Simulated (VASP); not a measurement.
These are PBEsol GGA with spin-orbit coupling, VASP's PBE PAW potentials (set 64) (plane waves; VASP) values and carry that method's errors.

A VASP calculation is set up with these files.

### INCAR
```
ALGO = Normal
EDIFF = 1E-6
ENCUT = 520
GGA = PS
GGA_COMPAT = F
ISMEAR = 0
LASPH = T
LCHARG = F
LMAXMIX = 4
LREAL = F
LSORBIT = T
LWAVE = F
MAGMOM = 9*0
NELM = 100
PREC = Accurate
SIGMA = 0.05
SYSTEM = Li2Se
```

File POSCAR:
```
Li2Se
1
    0.0000000000     2.9789826001     2.9789826001
    2.9789826001     0.0000000000     2.9789826001
    2.9789826001     2.9789826001     0.0000000000
Li Se
2 1
Direct
  0.2500000000   0.2500000000   0.2500000000
  0.7500000000   0.7500000000   0.7500000000
  1.0000000000   1.0000000000   1.0000000000
```

KPOINTS_OPT:
```
k-points along high-symmetry lines
8
Line-mode
Reciprocal
  0.000000   0.000000   0.000000 ! GAMMA
  0.500000   0.000000   0.500000 ! X

  0.500000   0.000000   0.500000 ! X
  0.625000   0.250000   0.625000 ! U

  0.375000   0.375000   0.750000 ! K
  0.000000   0.000000   0.000000 ! GAMMA

  0.000000   0.000000   0.000000 ! GAMMA
  0.500000   0.500000   0.500000 ! L

  0.500000   0.500000   0.500000 ! L
  0.500000   0.250000   0.750000 ! W

  0.500000   0.250000   0.750000 ! W
  0.500000   0.000000   0.500000 ! X
```

### KPOINTS
```
Automatic mesh
0
Gamma
6 6 6
0 0 0
```

POTCAR, in this order: Li_sv Se (PBE.64 set). Program: vasp_ncl.

What VASP printed:

**OSZICAR**
```
       N       E                     dE             d eps       ncg     rms          rms(c)
DAV:   1     0.635304802708E+02    0.63530E+02   -0.51575E+03   640   0.118E+03
DAV:   2    -0.191044122644E+01   -0.65441E+02   -0.62020E+02   772   0.268E+02
DAV:   3    -0.112301883409E+02   -0.93197E+01   -0.92680E+01  1144   0.649E+01
DAV:   4    -0.117444195815E+02   -0.51423E+00   -0.51159E+00   912   0.200E+01
DAV:   5    -0.117834701587E+02   -0.39051E-01   -0.39043E-01   984   0.403E+00    0.278E+00
DAV:   6    -0.115969581591E+02    0.18651E+00   -0.24389E-01   752   0.266E+00    0.169E+00
DAV:   7    -0.115726694710E+02    0.24289E-01   -0.13756E-01   872   0.193E+00    0.760E-01
DAV:   8    -0.115753265608E+02   -0.26571E-02   -0.18435E-02   916   0.101E+00    0.478E-01
DAV:   9    -0.115763043796E+02   -0.97782E-03   -0.11129E-03   804   0.257E-01    0.147E-01
DAV:  10    -0.115763744177E+02   -0.70038E-04   -0.43214E-04   776   0.110E-01    0.514E-02
DAV:  11    -0.115764486735E+02   -0.74256E-04   -0.12434E-04   764   0.854E-02    0.142E-02
DAV:  12    -0.115764532814E+02   -0.46079E-05   -0.18704E-05   836   0.358E-02    0.180E-02
DAV:  13    -0.115764519876E+02    0.12937E-05   -0.43515E-06   752   0.137E-02    0.105E-03
DAV:  14    -0.115764519703E+02    0.17393E-07   -0.11898E-07   420   0.350E-03
   1 F= -.11576452E+02 E0= -.11576452E+02  d E =-.148547E-18  mag=     0.0000     0.0000    -0.0000
       N       E                     dE             ncg
       N       E                     dE             ncg
       N       E                     dE             ncg
```

OUTCAR:
```
------------------------ aborting loop because EDIFF is reached ----------------------------------------
  FORCE on cell =-STRESS in cart. coord.  units (eV):
  Direction    XX          YY          ZZ          XY          YZ          ZX
  --------------------------------------------------------------------------------------
  Total       -0.0589418     -0.0589418     -0.0589418     -0.0000000      0.0000000     -0.0000000
  in kB       -1.7860751     -1.7860751     -1.7860751     -0.0000000      0.0000000     -0.0000000
  external PRESSURE =      -1.7860751 kB  Pullay stress =       0.0000000 kB
  volume of cell :       52.87
      direct lattice vectors                 reciprocal lattice vectors
     0.000000000  2.978982600  2.978982600    -0.167842538  0.167842538  0.167842538
     2.978982600  0.000000000  2.978982600     0.167842538 -0.167842538  0.167842538
     2.978982600  2.978982600  0.000000000     0.167842538  0.167842538 -0.167842538
 POSITION                                       TOTAL-FORCE (eV/Angst)
 -----------------------------------------------------------------------------------
      1.48949      1.48949      1.48949        -0.000000     -0.000000     -0.000000
      4.46847      4.46847      4.46847         0.000000      0.000000      0.000000
      0.00000      0.00000      0.00000         0.000000     -0.000000      0.000000
 -----------------------------------------------------------------------------------
    total drift:                               -0.000000     -0.000000     -0.000000
  FREE ENERGIE OF THE ION-ELECTRON SYSTEM (eV)
  ---------------------------------------------------
  free  energy   TOTEN  =       -11.5764519703 eV

  energy  without entropy=      -11.5764519703  energy(sigma->0) =      -11.57645197

 Ion:    1  E_soc:     -0.0000010

 Ion:    2  E_soc:     -0.0000010

 Ion:    3  E_soc:     -0.0347679
```
(Selected blocks of OUTCAR.)

The compound is Li2Se in the antifluorite structure. It was relaxed first.
